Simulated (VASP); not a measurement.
# LiB9N9 in VASP: further runs

One slab, LiB9N9, is run at these levels: PBE; tasks: single point.

Everything below comes from runs of VASP 6.6.1. Logs are shortened: lines on timing, memory, paths and dates and some standing lists are left out, and cuts for length are marked.

## (1) The slab as given

The cell holds a slab with vacuum, 19 atoms: a = 7.530 Å, b = 7.530 Å, c = 11.000 Å, α = 90.00°, β = 90.00°, γ = 120.00°.

The cell was built by a generator and needn't be a form met in nature.

## (2) Single point, PBE, collinear spin, typed start

INCAR reads:

```
SYSTEM = LiB9N9
ALGO     = Normal         ! electronic algorithm
EDIFF    = 1E-7           ! SCF threshold, eV
ENCUT    = 520            ! plane-wave cutoff, eV
GGA      = PE             ! functional
ISIF     = 2              ! what is computed and relaxed
ISMEAR   = 0              ! smearing method
ISPIN    = 2              ! spin polarisation
LASPH    = .TRUE.         ! aspherical terms in the spheres
LCHARG   = .FALSE.        ! write CHGCAR
LORBIT   = 11             ! projections on sites
LREAL    = Auto         
LWAVE    = .FALSE.        ! write WAVECAR
MAGMOM   = 0 0 0 0 0 0 0 0 0 0 0 0 0 0 0 0 0 0 0.46 ! initial moments
NBANDS   = 56             ! bands
NELM     = 150            ! most SCF steps
PREC     = Accurate       ! precision mode
SIGMA    = 0.02           ! smearing width, eV
```

KPOINTS reads:

```
k-points
0
G
  2 2 1
  0 0 0
```

POSCAR reads:

```
LiB9N9
1.0
    7.5300000000      0.0000000000      0.0000000000
   -3.7650000000      6.5211710000      0.0000000000
    0.0000000000      0.0000000000     11.0000000000
B N Li
9 9 1
Direct
   -0.0036322120     -0.0054043975      0.0810350909
   -0.0037476213      0.3278898836      0.0813207273
   -0.0036367781      0.6612905872      0.0811709091
    0.3297376196     -0.0053680543      0.0812553636
    0.3297755479      0.3278908037      0.0812557273
    0.3297658847      0.6613917960      0.0813069091
    0.6630342078     -0.0053674409      0.0812268182
    0.6630327373      0.3279257667      0.0810441818
    0.6630682889      0.6612908939      0.0813016364
    0.2186041738      0.1057244167      0.0812222727
    0.2185926276      0.4390505938      0.0814310909
    0.2185992320      0.7723979328      0.0812704545
    0.5519354153      0.1057308572      0.0812485455
    0.5519408638      0.4390599480      0.0812414545
    0.5519383320      0.7723977795      0.0812885455
    0.8852593428      0.1057242633      0.0812276364
    0.8852569684      0.4390594879      0.0812216364
    0.8852644910      0.7723898055      0.0812193636
    0.2333965544      0.4618682749      0.4440755455
```

Potentials or basis: VASP PAW PBE potentials, release 64 (B, N, Li_sv).

Command:

```
cat potpaw_PBE.64/B/POTCAR potpaw_PBE.64/N/POTCAR potpaw_PBE.64/Li_sv/POTCAR > POTCAR
mpirun -np 1 vasp_std > vasp.out
```

OUTCAR:

```text
SYSTEM = LiB9N9
   EDIFF = 1E-7
   ENCUT = 520
   GGA = PE
   ISIF = 2
   ISMEAR = 0
   ISPIN = 2
   LASPH = .TRUE.
   LORBIT = 11
   LREAL = Auto
   NELM = 150
   PREC = Accurate

 ion  position               nearest neighbor table
   1  0.996  0.995  0.081-  18 1.45  10 1.45  16 1.45
   2  0.996  0.328  0.081-  17 1.45  16 1.45  11 1.45
   3  0.996  0.661  0.081-  18 1.45  17 1.45  12 1.45
   4  0.330  0.995  0.081-  13 1.45  10 1.45  12 1.45
   5  0.330  0.328  0.081-  14 1.45  10 1.45  11 1.45
   6  0.330  0.661  0.081-  15 1.45  12 1.45  11 1.45
[... 10 lines left out ...]
  17  0.885  0.439  0.081-   2 1.45   8 1.45   3 1.45
  18  0.885  0.772  0.081-   9 1.45   3 1.45   1 1.45
  19  0.233  0.462  0.444-

  LATTYP: Found a hexagonal cell.
 ALAT       =     7.5300000000
 C/A-ratio  =     1.4608233732

  Lattice vectors:

 A1 = (   7.5300000000,   0.0000000000,   0.0000000000)
 A2 = (  -3.7650000000,   6.5211710000,   0.0000000000)
 A3 = (   0.0000000000,   0.0000000000,  11.0000000000)

Analysis of symmetry for initial positions (statically):
=====================================================================
 Subroutine PRICEL returns:
 Original cell was already a primitive cell.

 Routine SETGRP: Setting up the symmetry group for a
 hexagonal supercell.

 Subroutine GETGRP returns: Found  1 space group operations
 (whereof  1 operations were pure point group operations)
 out of a pool of 24 trial point group operations.

The static configuration has the point symmetry C_1 .

Analysis of symmetry for dynamics (positions and initial velocities):
=====================================================================
 Subroutine PRICEL returns:
 Original cell was already a primitive cell.

 Routine SETGRP: Setting up the symmetry group for a
 hexagonal supercell.

 Subroutine GETGRP returns: Found  1 space group operations
 (whereof  1 operations were pure point group operations)
 out of a pool of 24 trial point group operations.

The dynamic configuration has the point symmetry C_1 .

Analysis of structural, dynamic, and magnetic symmetry:
=====================================================================
 Subroutine PRICEL returns:
 Original cell was already a primitive cell.

 Routine SETGRP: Setting up the symmetry group for a
 hexagonal supercell.

 Subroutine GETGRP returns: Found  1 space group operations
 (whereof  1 operations were pure point group operations)
 out of a pool of 24 trial point group operations.

The overall configuration has the point symmetry C_1 .

 Subroutine INISYM returns: Found  1 space group operations
 (whereof  1 operations are pure point group operations),
 and found     1 'primitive' translations

----------------------------------------------------------------------------------------

                                     Primitive cell

  volume of cell :     540.1486

  direct lattice vectors                    reciprocal lattice vectors
     7.530000000  0.000000000  0.000000000     0.132802125  0.076673346  0.000000000
    -3.765000000  6.521171000  0.000000000     0.000000000  0.153346692  0.000000000
     0.000000000  0.000000000 11.000000000     0.000000000  0.000000000  0.090909091

  length of vectors
     7.530000000  7.529999748 11.000000000     0.153346687  0.153346692  0.090909091

  position of ions in fractional coordinates (direct lattice)
     0.996367788  0.994595602  0.081035091
     0.996252379  0.327889884  0.081320727
     0.996363222  0.661290587  0.081170909
     0.329737620  0.994631946  0.081255364
     0.329775548  0.327890804  0.081255727
[... 59 lines left out ...]
 ===========================================

 Found      4 irreducible k-points:

 Following reciprocal coordinates:
            Coordinates               Weight
  0.000000  0.000000  0.000000      1.000000
  0.500000 -0.000000  0.000000      1.000000
  0.000000  0.500000  0.000000      1.000000
  0.500000  0.500000  0.000000      1.000000
   k-points           NKPTS =      4   k-points in BZ     NKDIM =      4   number of bands    NBANDS=     56
   number of dos      NEDOS =    301   number of ions     NIONS =     19
   total plane-waves  NPLWV = 263424
   dimension x,y,z NGX =    56 NGY =   56 NGZ =   84
   dimension x,y,z NGXF=   112 NGYF=  112 NGZF=  168
   ions per type =               9   9   1
   NGX,Y,Z   is equivalent  to a cutoff of  12.36, 12.36, 12.70 a.u.
   NGXF,Y,Z  is equivalent  to a cutoff of  24.73, 24.73, 25.39 a.u.
 SYSTEM =  LiB9N9
   PREC   = accura    normal or accurate (medium, high low for compatibility)
   ISTART =      0    job   : 0-new  1-cont  2-samecut
   ICHARG =      2    charge: 1-file 2-atom 10-const
   ISPIN  =      2    spin polarized calculation?
   LNONCOLLINEAR =      F non collinear calculations
   LSORBIT =      F    spin-orbit coupling
   LASPH  =      T    aspherical Exc in radial PAW
   ENCUT  =  520.0 eV  38.22 Ry    6.18 a.u.  14.00 14.00 20.45*2*pi/ulx,y,z
   NELM   =    150;   NELMIN=  2; NELMDL= -5     # of ELM steps
   EDIFF  = 0.1E-06   stopping-criterion for ELM
   LREAL  =      T    real-space projection
   EDIFFG = 0.1E-05   stopping-criterion for IOM
   NSW    =      0    number of steps for IOM
   IBRION =     -1    ionic relax: 0-MD 1-quasi-New 2-CG
   NFREE  =      0    steps in history (QN), initial steepest desc. (CG)
   ISIF   =      2    stress and relaxation
   ISYM   =      2    0-nonsym 1-usesym 2-fastsym
   POTIM  = 0.5000    time-step for ionic-motion
   TEBEG  =    0.0;   TEEND  =   0.0 temperature during run
   PSTRESS=    0.0 pullay stress
   NELECT =      75.0000    total number of electrons
   NUPDOWN=      -1.0000    fix difference up-down
   EMIN   =  10.00;   EMAX   =-10.00  energy-range for DOS
   EFERMI =   0.00;   METHOD = LEGACY
   ISMEAR =     0;   SIGMA  =   0.02  broadening in eV -4-tet -1-fermi 0-gaus
   EFERMI_NEDOS =   21; number of points for ismear=-14 and -15
   IALGO  =     38    algorithm
   IMIX   =      4    mixing-type and parameters
     AMIX     =   0.40;   BMIX     =  1.00
     AMIX_MAG =   1.60;   BMIX_MAG =  1.00
  volume/ion in A,a.u.               =      28.43       191.85
  Fermi-wavevector in a.u.,A,eV,Ry     =   0.847730  1.601977  9.777772  0.718646
  Thomas-Fermi vector in A             =   1.963282
   LORBIT       =     11    0 simple, 1 ext, 2 COOP (PROOUT), +10 PAW based schemes
   GGA     = PE    functional components
   LHFCALC =     F    Hartree Fock is set to
   AEXX    =    0.0000 exact exchange contribution
   IVDW    =     0    specifies the selected vdW correction
   LEPSILON=     F    determine dielectric tensor
   LRPA    =     F    only Hartree local field effects (RPA)
 spin polarized calculation
 Gauss-broadening in eV      SIGMA  =   0.02
  energy-cutoff  :      520.00
  volume of cell :      540.15
 maximum number of plane-waves:     14526
   NGX = 29   NGY = 29   NGZ = 41

 number of electron      75.0000008 magnetization       1.0000077

 Free energy of the ion-electron system (eV)
  ---------------------------------------------------
  ext. energy  EPLUGINS =         0.00000000
  ---------------------------------------------------
  free energy    TOTEN  =      -158.74109722 eV

  energy without entropy =     -158.74109722  energy(sigma->0) =     -158.74109722

 E-fermi :  -0.3372     XC(G=0):  -4.3479

 val. band max:       -0.4395618546   @ k =   0.5000  -0.0000   0.0000
 cond. band min:       0.6407198272   @ k =   0.0000   0.0000   0.0000
 fundamental gap:      1.0802816818
 Fermi energy:        -0.3371602484

 spin component 1

 k-point     1 :       0.0000    0.0000    0.0000
  band No.  band energies     occupation
      1     -49.0576      1.00000
      2     -20.7804      1.00000
      3     -18.8556      1.00000
      4     -18.8491      1.00000
      5     -18.8491      1.00000
      6     -18.8477      1.00000
[... 197 lines left out ...]
     48       2.9256      0.00000
     49       3.3633      0.00000
 Fermi energy:        -0.3371602484

 spin component 2

 k-point     1 :       0.0000    0.0000    0.0000
  band No.  band energies     occupation
      1     -48.8339      1.00000
      2     -20.7788      1.00000
      3     -18.8516      1.00000
      4     -18.8476      1.00000
      5     -18.8476      1.00000
      6     -18.8466      1.00000
[... 197 lines left out ...]
     48       3.4900      0.00000
     49       3.7941      0.00000
 [bands above 49 left out]

------------------------ aborting loop because EDIFF is reached ----------------------------------------

  FORCE on cell =-STRESS in cart. coord.  units (eV):
  Direction    XX          YY          ZZ          XY          YZ          ZX
  --------------------------------------------------------------------------------------
  -------------------------------------------------------------------------------------
  Total        1.0759729      1.0733174     -0.3434938     -0.0002059      0.0004366      0.0007960
  in kB        3.1915281      3.1836512     -1.0188641     -0.0006108      0.0012951      0.0023612
  external PRESSURE =       1.7854384 kB  Pullay stress =       0.0000000 kB

 VOLUME and BASIS-vectors are now :
 -----------------------------------------------------------------------------
  energy-cutoff  :      520.00
  volume of cell :      540.15
      direct lattice vectors                 reciprocal lattice vectors
     7.530000000  0.000000000  0.000000000     0.132802125  0.076673346  0.000000000
    -3.765000000  6.521171000  0.000000000     0.000000000  0.153346692  0.000000000
     0.000000000  0.000000000 11.000000000     0.000000000  0.000000000  0.090909091

 POSITION                                       TOTAL-FORCE (eV/Angst)
 -----------------------------------------------------------------------------------
      3.75800      6.48593      0.89139         0.000000      0.002208      0.028621
      6.26727      2.13823      0.89453         0.005765      0.000300     -0.010218
      5.01286      4.31239      0.89288         0.000906     -0.000516      0.009062
     -1.26186      6.48616      0.89381         0.001531      0.001158     -0.001524
      1.24870      2.13823      0.89381        -0.006403     -0.000869      0.000245
     -0.00700      4.31305      0.89438        -0.001377     -0.003247     -0.001273
[... 11 lines left out ...]
      3.75799      5.03689      0.89341         0.000292      0.001145     -0.011153
      0.01854      3.01192      4.88483        -0.001076      0.001643     -0.003727
 -----------------------------------------------------------------------------------
    total drift:                               -0.004271      0.000788     -0.002236

  FREE ENERGIE OF THE ION-ELECTRON SYSTEM (eV)
  ---------------------------------------------------
  free  energy   TOTEN  =      -158.7410972167 eV

  energy  without entropy=     -158.7410972167  energy(sigma->0) =     -158.74109722

 total charge

# of ion       s       p       d       tot
------------------------------------------
    1        0.741   1.417   0.000   2.158
    2        0.741   1.418   0.000   2.159
    3        0.741   1.418   0.000   2.159
    4        0.741   1.418   0.000   2.159
    5        0.741   1.418   0.000   2.159
    6        0.741   1.417   0.000   2.159
[... 11 lines left out ...]
   18        1.224   2.790   0.000   4.014
   19        2.036   0.000   0.000   2.036
--------------------------------------------------
tot         19.725  37.861   0.000  57.586

 magnetization (x)

# of ion       s       p       d       tot
------------------------------------------
    1       -0.000  -0.000   0.000  -0.000
    2        0.000   0.000   0.000   0.000
    3       -0.000  -0.000   0.000  -0.000
    4       -0.000   0.000   0.000  -0.000
    5        0.000   0.000   0.000   0.000
    6        0.000   0.000   0.000   0.000
[... 11 lines left out ...]
   18        0.000   0.000   0.000   0.000
   19        0.056   0.000   0.000   0.056
--------------------------------------------------
tot          0.058   0.005   0.000   0.063
```

It took 6.5 min on 1 thread of Intel Xeon 6975P-C (Granite Rapids), shared host; peak memory 0.83 GiB.

Results:

```yaml
Free_energy: -158.7411 eV
Largest_force: 0.029 eV/Å
Band_gap_on_the_k_mesh: 1.08 eV, indirect (least direct gap 1.32 eV)
Net_moment: 1.00 μB per cell
Site_moments: B -0.00, +0.00; N +0.00; Li +0.06 μB
Valence_electrons_inside_the_program's_atomic_spheres: B 2.16; N 4.01; Li 2.04
```

Forces on the atoms (eV/Å):
```
B    0.000  0.002  0.029
B    0.006  0.000 -0.010
B    0.001 -0.001  0.009
B    0.002  0.001 -0.002
B   -0.006 -0.001  0.000
B   -0.001 -0.003 -0.001
B   -0.001  0.002  0.003
B    0.000 -0.002  0.027
B    0.000 -0.001 -0.010
N    0.001 -0.002 -0.008
N    0.001  0.001  0.000
N    0.000  0.001 -0.001
N    0.000 -0.001 -0.008
N    0.001  0.000 -0.004
N    0.000  0.001  0.003
N    0.000 -0.002 -0.006
N   -0.001  0.000 -0.006
N    0.000  0.001 -0.011
Li  -0.001  0.002 -0.004
```

Levels at points of the mesh, in eV from the valence-band top:
Spin up:
```tsv
k point	band 35	band 36	band 37	band 38	band 39	band 40	band 41	band 42
(0.00, 0.00, 0.00)	-4.06	-2.72	-2.71	-0.24	1.82	1.94	1.95	2.22
(0.50, 0.00, 0.00)	-3.77	-3.77	-3.61	0.00	1.40	2.02	2.03	2.07
(0.00, 0.50, 0.00)	-3.77	-3.77	-3.61	0.00	1.40	2.02	2.03	2.07
(0.50, 0.50, 0.00)	-3.77	-3.77	-3.61	0.00	1.40	2.02	2.03	2.07
```
Spin down:
```tsv
k point	band 33	band 34	band 35	band 36	band 37	band 38	band 39	band 40	band 41	band 42
(0.00, 0.00, 0.00)	-5.28	-4.06	-4.06	-2.71	-2.71	1.08	1.95	1.95	2.70	3.54
(0.50, 0.00, 0.00)	-3.78	-3.77	-3.77	-3.77	-3.61	1.49	2.06	2.42	2.72	2.75
(0.00, 0.50, 0.00)	-3.78	-3.77	-3.77	-3.77	-3.61	1.49	2.06	2.42	2.72	2.74
(0.50, 0.50, 0.00)	-3.78	-3.77	-3.77	-3.77	-3.61	1.49	2.06	2.42	2.72	2.75
```

Caveat: the k mesh is coarse (spacing up to 0.48 Å⁻¹), so the values aren't converged; the cutoff is under 1.25 times the usual one of these potentials, so pressure, stress and relaxed cells hold a basis-set (Pulay) error.

## (3) Single point, PBE, collinear spin, typed start

INCAR reads:

```
SYSTEM = LiB9N9
  ALGO = Normal
  EDIFF = 1E-7
  ENCUT = 520
  GGA = PE
  ISIF = 2
  ISMEAR = 0
  ISPIN = 2
  LASPH = .True.
  LCHARG = .True.
  LELF = .True.
  LORBIT = 11
  LREAL = Auto
  LVHAR = .True.
  LWAVE = .False.
  MAGMOM = 0 0 0 0 0 0 0 0 0 0 0 0 0 0 0 0 0 0 0.46
  NBANDS = 56
  NELM = 150
  PREC = Accurate
  SIGMA = 0.02
```

KPOINTS reads:

```
k-points
0
Gamma
  2 2 1
  0 0 0
```

POSCAR reads:

```
LiB9N9
1.0
    7.5300000000      0.0000000000      0.0000000000
   -3.7650000000      6.5211710000      0.0000000000
    0.0000000000      0.0000000000     11.0000000000
B N Li
9 9 1
Direct
   -0.0036328896     -0.0053996437      0.0810577273
   -0.0037283881      0.3278964775      0.0812730909
   -0.0036552571      0.6612793929      0.0811959091
    0.3297423092     -0.0053525663      0.0812639091
    0.3297692751      0.3279032247      0.0812556364
    0.3297675242      0.6613637336      0.0812983636
    0.6630398923     -0.0053688210      0.0812392727
    0.6630329798      0.3279323606      0.0810746364
    0.6630623620      0.6612856801      0.0812587273
    0.2186034592      0.1057256434      0.0812302727
    0.2185944923      0.4390516673      0.0813962727
    0.2185981380      0.7723954793      0.0812972727
    0.5519358137      0.1057308572      0.0812551818
    0.5519399191      0.4390607147      0.0812426364
    0.5519387454      0.7723970127      0.0812806364
    0.8852601958      0.1057241100      0.0812262727
    0.8852573463      0.4390591812      0.0812226364
    0.8852631274      0.7723902655      0.0812197273
    0.2333964889      0.5174237878      0.4440755455
```

Potentials or basis: VASP PAW PBE potentials, release 64 (B, N, Li_sv).

Command:

```
cat potpaw_PBE.64/B/POTCAR potpaw_PBE.64/N/POTCAR potpaw_PBE.64/Li_sv/POTCAR > POTCAR
mpirun -np 1 vasp_std > vasp.out
```

Run time: 6.6 min. Hardware: 1 thread of Intel Xeon 6975P-C (Granite Rapids), shared host; peak memory 0.83 GiB.

Results (log left out):

| Quantity | Value |
| --- | --- |
| Free energy | -158.7412 eV |
| Largest force | 0.026 eV/Å |
| Band gap on the k mesh | 1.08 eV, indirect (least direct gap 1.32 eV) |
| Net moment | 1.00 μB per cell |
| Site moments | B -0.00, +0.00; N +0.00; Li +0.06 μB |
| Valence electrons inside the program's atomic spheres | B 2.16; N 4.01; Li 2.04 |

Forces on the atoms (eV/Å):
```
B    0.002  0.003  0.026
B    0.004 -0.003 -0.004
B    0.001  0.003  0.006
B    0.000  0.002 -0.002
B   -0.003 -0.005 -0.002
B   -0.004  0.000  0.002
B   -0.002  0.005  0.001
B   -0.002 -0.004  0.023
B    0.002 -0.002 -0.004
N    0.001  0.000 -0.007
N    0.001  0.000 -0.002
N    0.000  0.000 -0.002
N    0.001 -0.001 -0.006
N    0.000  0.001 -0.004
N    0.001  0.001  0.001
N   -0.001  0.000 -0.007
N    0.001  0.000 -0.005
N    0.000  0.000 -0.011
Li  -0.002  0.001 -0.002
```

Levels at points of the mesh, in eV from the valence-band top:
Spin up:
```csv
k point,band 36,band 37,band 38,band 39,band 40,band 41
"(0.00, 0.00, 0.00)",-2.72,-2.71,-0.24,1.81,1.94,1.95
"(0.50, 0.00, 0.00)",-3.77,-3.61,0.00,1.40,2.01,2.04
"(0.00, 0.50, 0.00)",-3.77,-3.61,0.00,1.40,1.99,2.04
"(0.50, 0.50, 0.00)",-3.77,-3.61,0.00,1.40,2.00,2.04
```
Spin down:
```csv
k point,band 35,band 36,band 37,band 38,band 39,band 40
"(0.00, 0.00, 0.00)",-4.06,-2.71,-2.71,1.08,1.95,1.96
"(0.50, 0.00, 0.00)",-3.77,-3.77,-3.61,1.49,2.06,2.42
"(0.00, 0.50, 0.00)",-3.77,-3.77,-3.61,1.49,2.06,2.42
"(0.50, 0.50, 0.00)",-3.77,-3.77,-3.61,1.49,2.06,2.42
```

Caveat: the k mesh is coarse (spacing up to 0.48 Å⁻¹), so the values aren't converged; the cutoff is under 1.25 times the usual one of these potentials, so pressure, stress and relaxed cells hold a basis-set (Pulay) error.

[end of part 1 of 2]
